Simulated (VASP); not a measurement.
The system is IrRu.

```
Ru Ir
1.0
     2.75769    0.00000    0.00000
     0.00000    2.75769    0.00000
     0.00000    0.00000    3.89974
Ru Ir
1 1
Direct
  0.00000 0.00000 0.00000
  0.50000 0.50000 0.50000
```

The cell was built by a generator and needn't be a form met in nature.

```yaml
Program: VASP 6.6.1
Task: relaxation of cell and atoms
Functional: SCAN
Potentials_or_basis: VASP PAW PBE potentials, release 64 (Ru_pv, Ir)
Cutoff: 600 eV
k_mesh: 10 × 10 × 7
Occupations: methfessel-paxton, width 0.1 eV
Spin: no spin polarisation
```

At the start: pressure -29.4 GPa; volume 14.83 Å³/atom.

Q: How do energy, volume and symmetry change on relaxing?

A: Over 11 steps the energy falls by 141.6 meV/atom and the volume is 13.45 Å³/atom (-9.3 %); space group P4/mmm (No. 123, to 0.05 Å).

The path:
```tsv
step	energy change (eV)	largest force (eV/Å)	pressure (GPa)	volume (Å³)
1	0.0000	0.0000	-29.39	29.66
2	4.4963	0.0000	280.01	19.44
3	-0.2766	0.0000	-5.09	27.27
4	-0.2818	0.0000	-2.15	27.05
5	-0.2830	0.0000	0.05	26.90
6	-0.2829	0.0000	-0.71	26.95
7	-0.2831	0.0000	-0.68	26.95
8	-0.2831	0.0000	-0.69	26.95
9	-0.2829	0.0000	1.51	26.80
10	-0.2833	0.0000	0.25	26.88
11	-0.2833	0.0000	0.00	26.90
```

Final structure:
```
Ru Ir
1.0
     2.66424    0.00000    0.00000
     0.00000    2.66424    0.00000
     0.00000    0.00000    3.78972
Ru Ir
1 1
Direct
  0.00000 0.00000 0.00000
  0.50000 0.50000 0.50000
```

Caveat: the PAW data sets were made with another functional, which shifts forces and pressure a little.

Run time: the SCAN cell relaxation behind this (2 atoms in its input) needed 8.8 min (wall time) on one MPI rank of Intel Xeon 6975P-C (Granite Rapids). The command was `mpirun -np 1 vasp_std > vasp.out`. The host was shared, so the time is rough.
